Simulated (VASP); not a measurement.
Method: PBE GGA, VASP's PBE PAW potentials (set 64) (plane waves; VASP).

A VASP calculation is set up with these files.

### KPOINTS
```
Automatic
0
gamma
 17 17 17
0 0 0
```

### POSCAR
```
VN
1
    0.0000000000     2.0599872164     2.0599872164
    2.0599872164    -0.0000000000     2.0599872164
    2.0599872164     2.0599872164     0.0000000000
V N
1 1
Direct
  0.0000000000   0.0000000000   0.0000000000
  0.5000000000   0.5000000000   0.5000000000
```

INCAR:
```
ALGO  =  Normal
EDIFF  =  1E-7
ENCUT  =  520
GGA  =  PE
ISIF  =  2
ISMEAR  =  -5
LASPH  =  .True.
LCHARG  =  .True.
LMAXMIX  =  4
LORBIT  =  11
LREAL  =  .False.
LWAVE  =  .False.
NEDOS  =  601
NELM  =  100
PREC  =  Accurate
SYSTEM  =  VN
```

POTCAR, in this order: V_sv N (PBE.64 set). Program: vasp_std.

Output of the run:

**OSZICAR**
```
       N       E                     dE             d eps       ncg     rms          rms(c)
DAV:   1     0.146805160908E+03    0.14681E+03   -0.10071E+04  4298   0.157E+03
DAV:   2    -0.170141923579E+02   -0.16382E+03   -0.15938E+03  4611   0.424E+02
DAV:   3    -0.245363257264E+02   -0.75221E+01   -0.74495E+01  4713   0.928E+01
DAV:   4    -0.246517702177E+02   -0.11544E+00   -0.11559E+00  4865   0.109E+01
DAV:   5    -0.246531068715E+02   -0.13367E-02   -0.13457E-02  4811   0.108E+00    0.300E+01
DAV:   6    -0.204724304472E+02    0.41807E+01   -0.32961E+01  5440   0.733E+01    0.993E+00
DAV:   7    -0.194539099586E+02    0.10185E+01   -0.86491E+00  5022   0.372E+01    0.974E+00
DAV:   8    -0.193239656932E+02    0.12994E+00   -0.83412E-01  4630   0.138E+01    0.130E+00
DAV:   9    -0.193025978564E+02    0.21368E-01   -0.58479E-02  4676   0.361E+00    0.349E-01
DAV:  10    -0.193016659248E+02    0.93193E-03   -0.53824E-03  4729   0.947E-01    0.318E-01
DAV:  11    -0.193014292041E+02    0.23672E-03   -0.19127E-03  4340   0.587E-01    0.139E-01
DAV:  12    -0.193014046078E+02    0.24596E-04   -0.42196E-04  4335   0.283E-01    0.566E-02
DAV:  13    -0.193013965663E+02    0.80415E-05   -0.43990E-05  4320   0.984E-02    0.470E-03
DAV:  14    -0.193013969576E+02   -0.39128E-06   -0.90409E-07  4732   0.113E-02    0.185E-03
DAV:  15    -0.193013967807E+02    0.17691E-06   -0.27039E-07  3138   0.795E-03    0.132E-03
DAV:  16    -0.193013967493E+02    0.31434E-07   -0.21638E-08  2145   0.188E-03
   1 F= -.19301397E+02 E0= -.19301397E+02  d E =0.000000E+00
```

File OUTCAR:
```
------------------------ aborting loop because EDIFF is reached ----------------------------------------
  FORCE on cell =-STRESS in cart. coord.  units (eV):
  Direction    XX          YY          ZZ          XY          YZ          ZX
  --------------------------------------------------------------------------------------
  Total       -0.0056614     -0.0056614     -0.0056614      0.0000000     -0.0000000     -0.0000000
  in kB       -0.5188139     -0.5188139     -0.5188139      0.0000000     -0.0000000     -0.0000000
  external PRESSURE =      -0.5188139 kB  Pullay stress =       0.0000000 kB
  volume of cell :       17.48
      direct lattice vectors                 reciprocal lattice vectors
     0.000000000  2.059987216  2.059987216    -0.242719953  0.242719953  0.242719953
     2.059987216  0.000000000  2.059987216     0.242719953 -0.242719953  0.242719953
     2.059987216  2.059987216  0.000000000     0.242719953  0.242719953 -0.242719953
  FREE ENERGIE OF THE ION-ELECTRON SYSTEM (eV)
  ---------------------------------------------------
  free  energy   TOTEN  =       -19.3013967493 eV

  energy  without entropy=      -19.3013967493  energy(sigma->0) =      -19.30139675

 total charge

# of ion       s       p       d       tot
------------------------------------------
    1        2.239   6.279   3.149  11.667
    2        1.246   2.514   0.000   3.760
--------------------------------------------------
tot          3.485   8.793   3.149  15.427
```
(Selected blocks of OUTCAR.)

For a metal the tetrahedron method with Blöchl corrections gives inexact stress and forces.

The structure was generated: VN was put into the rock salt type (Fm-3m), which need not be its known phase. It was relaxed first, which changed the volume by -38 %. The run is not spin-polarised, so no magnetic state was tried. VASP warned that the highest band is occupied, so more bands are needed.
